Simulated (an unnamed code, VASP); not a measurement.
# MoS2 (2H-MoS2 bilayer, 2H (AA')): VASP beside the unnamed code, part 2 of 2

Aim: how closely do two programs agree when they are given the same cell, functional and k mesh? Of the first pair: The structure shown is the start of the unnamed-code relaxation below; VASP solves that cell, so the two are compared at the walk's first step.

VASP 6.6.1 and the unnamed code.

So far: Starting point; the unnamed code: relaxation, PBE with D3(BJ); VASP: single point, PBE with D3(BJ), start cell, pair 1.

### 3. VASP: single point, PBE with D3(BJ), start cell, pair 1 (continued)

Level of this step: PBE with D3(BJ), no spin polarisation; plane waves and PAW (S, Mo_sv) (VASP).

Numbers of over 12 decimals in the logs are rounded to 6 here.

Parts of OUTCAR (step 3):

```text
ion  position               nearest neighbor table
   1  0.333  0.667  0.210-   5 2.46   5 2.46   5 2.46
   2  0.333  0.667  0.286-   5 2.46   5 2.46   5 2.46
   3  0.000  0.000  0.356-   6 2.46   6 2.46   6 2.46
   4  0.000  0.000  0.432-   6 2.46   6 2.46   6 2.46
   5  0.000  0.000  0.248-   2 2.46   2 2.46   1 2.46   1 2.46   2 2.46   1 2.46
   6  0.333  0.667  0.394-   4 2.46   4 2.46   4 2.46   3 2.46   3 2.46   3 2.46

  LATTYP: Found a hexagonal cell.
 ALAT       =     3.1800000000
 C/A-ratio  =    13.4749657233

 Subroutine GETGRP returns: Found 12 space group operations
 (whereof  6 operations were pure point group operations)

The static configuration has the point symmetry C_3v.
 The point group associated with its full space group is D_3d.

 Found     19 irreducible k-points:

   k-points           NKPTS =     19   k-points in BZ     NKDIM =     19   number of bands    NBANDS=     32

   dimension x,y,z NGX =    24 NGY =   24 NGZ =  280
   dimension x,y,z NGXF=    48 NGYF=   48 NGZF=  560

   ENCUT  =  400.0 eV  29.40 Ry    5.42 a.u.   5.19  5.19 69.88*2*pi/ulx,y,z

   NELECT =      52.0000    total number of electrons

 k-points in reciprocal lattice and weights: Automatic mesh
   0.00000000  0.00000000  0.00000000       0.007
   0.08333333  0.00000000  0.00000000       0.042
   0.16666667 -0.00000000  0.00000000       0.042
   0.25000000  0.00000000  0.00000000       0.042
   0.33333333  0.00000000  0.00000000       0.042
   0.41666667 -0.00000000  0.00000000       0.042
   0.50000000  0.00000000  0.00000000       0.021
   0.08333333  0.08333333  0.00000000       0.042
   0.16666667  0.08333333  0.00000000       0.083
[...]
0.33333333  0.25000000  0.00000000       0.083
   0.33333333  0.33333333  0.00000000       0.014

 dipolmoment           0.000000      0.000000      0.000003 electrons x Angstroem

 average (electrostatic) potential at core
       1 -93.5059       2 -93.5230       3 -93.5230       4 -93.5058       5 -83.9092
       6 -83.9092

 E-fermi :  -1.3972

 k-point     1 :       0.0000    0.0000    0.0000
  band No.  band energies     occupation
    ...
     22      -3.4624      2.00000
     23      -3.4368      2.00000
     24      -3.4368      2.00000
     25      -2.6449      2.00000
     26      -2.0066      1.99999
     27       0.4519      0.00000
     28       0.4519      0.00000
     29       0.4873      0.00000
     30       0.4878      0.00000
     31       0.5402      0.00000
    ...

 k-point     2 :       0.0833    0.0000    0.0000
  band No.  band energies     occupation
    ...
     22      -3.5985      2.00000
     23      -3.4071      2.00000
     24      -3.1866      2.00000
     25      -2.6485      2.00000
     26      -2.1218      2.00000
     27       0.2914      0.00000
     28       0.3218      0.00000
     29       0.3424      0.00000
     30       0.3733      0.00000
     31       0.4038      0.00000
    ...

 k-point     3 :       0.1667   -0.0000    0.0000
  band No.  band energies     occupation
    ...
     22      -3.9784      2.00000
     23      -3.5107      2.00000
     24      -3.2021      2.00000
     25      -2.7497      2.00000
     26      -2.5138      2.00000
     27      -0.2317      0.00000
     28      -0.0063      0.00000
     29       0.1618      0.00000
     30       0.2377      0.00000
     31       0.2753      0.00000
    ...

 Edisp (eV)   -2.15707

  Total      -4.42396    -4.42396    -8.65044    -0.00000    -0.00000     0.00000
  in kB     -18.88782   -18.88782   -36.93251    -0.00000    -0.00000     0.00000
  external pressure =      -24.90 kB  Pullay stress =        0.00 kB

  energy-cutoff  :      400.00
  volume of cell :      375.27
      direct lattice vectors                 reciprocal lattice vectors
     3.180000000  0.000000000  0.000000000     0.314465409  0.181556674  0.000000000
    -1.590000000  2.753961000  0.000000000     0.000000000  0.363113348  0.000000000
     0.000000000  0.000000000 42.850391000     0.000000000  0.000000000  0.023337010

 POSITION                                       TOTAL-FORCE (eV/Angst)
 -----------------------------------------------------------------------------------
     -0.00000      1.83597      9.00000        -0.000000      0.000000      1.257599
     -0.00000      1.83597     12.26260         0.000000     -0.000000     -1.239168
      0.00000      0.00000     15.26260        -0.000000      0.000000      1.239168
      0.00000      0.00000     18.52520         0.000000     -0.000000     -1.257599
      0.00000      0.00000     10.63130         0.000000     -0.000000      0.023273
     -0.00000      1.83597     16.89390         0.000000      0.000000     -0.023273
 -----------------------------------------------------------------------------------
    total drift:                                0.000000     -0.000000      0.000828

  FREE ENERGIE OF THE ION-ELECTRON SYSTEM (eV)
  ---------------------------------------------------
  free  energy   TOTEN  =       -45.6540697557 eV

  energy  without entropy=      -45.6540695729  energy(sigma->0) =      -45.65406966

 vacuum level on the upper side and lower side of the slab         3.632         3.632

 total charge
# of ion       s       p       d       tot
------------------------------------------
    1        1.365   2.308   0.000   3.673
    2        1.367   2.307   0.000   3.673
    3        1.367   2.307   0.000   3.673
    4        1.365   2.308   0.000   3.673
    5        2.275   6.198   3.859  12.333
    6        2.275   6.198   3.859  12.333
--------------------------------------------------
tot         10.014  21.627   7.719  39.359

[... 3 further parts left out ...]
```

This run has no spin polarisation, so a moment on Mo, if there is one, isn't seen.

### 4. Comparison

Known differences besides the potentials themselves: the unnamed code cuts the interaction across the vacuum, VASP repeats the sheet with a dipole correction (LDIPOL); the cutoff is 420 eV in the unnamed code and 400 eV in VASP. Total energies have different zeros and are not compared.

Forces (eV/Å; atoms numbered as in POSCAR):

| atom | unnamed code x, y, z | VASP x, y, z |
| --- | --- | --- |
| S1 | 0.000, 0.000, 1.253 | 0.000, 0.000, 1.258 |
| S2 | 0.000, 0.000, -1.234 | 0.000, 0.000, -1.239 |
| S3 | 0.000, 0.000, 1.234 | 0.000, 0.000, 1.239 |
| S4 | 0.000, 0.000, -1.253 | 0.000, 0.000, -1.258 |
| Mo5 | 0.000, 0.000, 0.024 | 0.000, 0.000, 0.023 |
| Mo6 | 0.000, 0.000, -0.024 | 0.000, 0.000, -0.023 |

The forces differ by 2.2 meV/Å r.m.s., which is 0.4 % of the r.m.s. force of 0.589 eV/Å (both taken over all components). Where the cell holds vacuum, a pressure given here is an average over it and none of the material.

### 5. The unnamed code: relaxation, PBE with D3(BJ)

This run makes the geometry at which the two programs are then compared.

The structure compared here is the end of the unnamed-code relaxation.

This is the run of step 2 again, met here at its other cell.

### 6. VASP: single point, PBE with D3(BJ), relaxed cell, pair 2

The same cell, functional, mesh and smearing now go to VASP, with its own data sets.

Contents of INCAR:

```
SYSTEM = MoS2
PREC = Accurate
ENCUT = 400
EDIFF = 1E-06
NELM = 120
ISMEAR = -1
SIGMA = 0.05
LREAL = .FALSE.
ALGO = Normal
GGA = PE
IVDW = 12
NBANDS = 32
LASPH = .TRUE.
LORBIT = 11
LWAVE = .FALSE.
LCHARG = .FALSE.
ISIF = 2
LDIPOL = .TRUE.
IDIPOL = 3
DIPOL = 0.5 0.5 0.321
LVHAR = .TRUE.
GGA_COMPAT = .FALSE.
EFERMI = MIDGAP
NELMDL = -8
KPAR = 2
```

Contents of POSCAR:

```
MoS2
1.0
    3.1517585447      0.0000000000      0.0000000000
   -1.5758792724      2.7295029663      0.0000000000
    0.0000000000      0.0000000000     42.8503909469
S Mo
4 2
Direct
    0.3333333333      0.6666666667      0.2138882561
    0.3333333333      0.6666666667      0.2870177940
    0.0000000000      0.0000000000      0.3553379667
    0.0000000000      0.0000000000      0.4284675047
    0.0000000000      0.0000000000      0.2504708529
    0.3333333333      0.6666666667      0.3918849078
```

Contents of KPOINTS:

```
Automatic mesh
0
Gamma
12 12 1
0 0 0
```

The projector-augmented-wave data sets are S and Mo_sv (PBE family, release 64).

Launch:

```
$ mpirun -np 2 vasp_std
```

The program printed:

```text
[... set-up lines as in an earlier step ...]
 entering main loop
       N       E                     dE             d eps       ncg     rms          rms(c)
DAV:   1     0.422671651117E+03    0.42267E+03   -0.23386E+04  1536   0.105E+03
DAV:   2    -0.922603594321E+01   -0.43190E+03   -0.42505E+03  1672   0.286E+02
DAV:   3    -0.456273894863E+02   -0.36401E+02   -0.36125E+02  1512   0.804E+01
DAV:   4    -0.465043889842E+02   -0.87700E+00   -0.87149E+00  1544   0.134E+01
[...]
DAV:  26    -0.436133611059E+02   -0.24636E-05   -0.50643E-08   792   0.689E-04    0.301E-04
DAV:  27    -0.436133630003E+02   -0.18944E-05   -0.63143E-08   840   0.590E-04    0.135E-04
DAV:  28    -0.436133636314E+02   -0.63111E-06   -0.16962E-08   728   0.351E-04
   1 F= -.45865492E+02 E0= -.45865492E+02  d E =-.305017E-06
```

Hardware: 2 MPI ranks of Intel Xeon 6975P-C (Granite Rapids), shared host.

OUTCAR, selected parts (step 6):

```text
 Edisp (eV)   -2.25213

  Total      -0.26171    -0.26171    -0.30061     0.00000     0.00000    -0.00000
  in kB      -1.13749    -1.13749    -1.30654     0.00000     0.00000    -0.00000
  external pressure =       -1.19 kB  Pullay stress =        0.00 kB

 POSITION                                       TOTAL-FORCE (eV/Angst)
 -----------------------------------------------------------------------------------
     -0.00000      1.81967      9.16520         0.000000     -0.000000      0.009385
     -0.00000      1.81967     12.29882         0.000000      0.000000     -0.010807
      0.00000      0.00000     15.22637        -0.000000     -0.000000      0.010807
      0.00000      0.00000     18.36000        -0.000000      0.000000     -0.009385
      0.00000      0.00000     10.73277        -0.000000      0.000000     -0.000321
     -0.00000      1.81967     16.79242         0.000000     -0.000000      0.000321
 -----------------------------------------------------------------------------------
    total drift:                                0.000000     -0.000000     -0.000035

  FREE ENERGIE OF THE ION-ELECTRON SYSTEM (eV)
  ---------------------------------------------------
  free  energy   TOTEN  =       -45.8654918472 eV

  energy  without entropy=      -45.8654915422  energy(sigma->0) =      -45.86549169

[... 1 part as in an earlier step ...]

[... 2 further parts left out ...]
[key lines of the parts left out:]
E-fermi :  -1.1472
```

### 7. Differences

The two programs side by side:

| quantity | unnamed code | VASP | difference |
| --- | --- | --- | --- |
| gap on the k mesh (eV) | 1.211 | 1.225 | -0.014 |

The largest component of a force difference here is 11 meV/Å. A gap on the mesh is an upper bound, since the band edges may lie between its points. Where the cell holds vacuum, a pressure given here is an average over it and none of the material.

### 8. Summary of results

- r.m.s. force difference (single point, PBE with D3(BJ), start cell, pair 1): 0.38 % of the r.m.s. force
- difference in gap on the k mesh (single point, PBE with D3(BJ), relaxed cell, pair 2): -0.014 eV

What this shows: The difference in gap on the k mesh is -0.014 eV (single point, PBE with D3(BJ), relaxed cell, pair 2), within the 0.08 eV picked in this series as the mark of a large difference. Such differences can come from data sets, numerical settings and the points named under the comparisons, not from the functional's error against experiment.

[Lines on the potential files, build, host, timing and source positions are cut from VASP's logs without a mark.]

[Logs are printed without paths, hosts, clocks, repeated set-up lines and the standing remarks that a program may print on its own settings, such as how far it seeks lower states.]

[Hosts, paths, dates, database ids (printed as entryN), source tags and the programs' standing remarks are cut or masked in the printed files.]

[VASP runs that did not converge can be left out without a line of their own.]
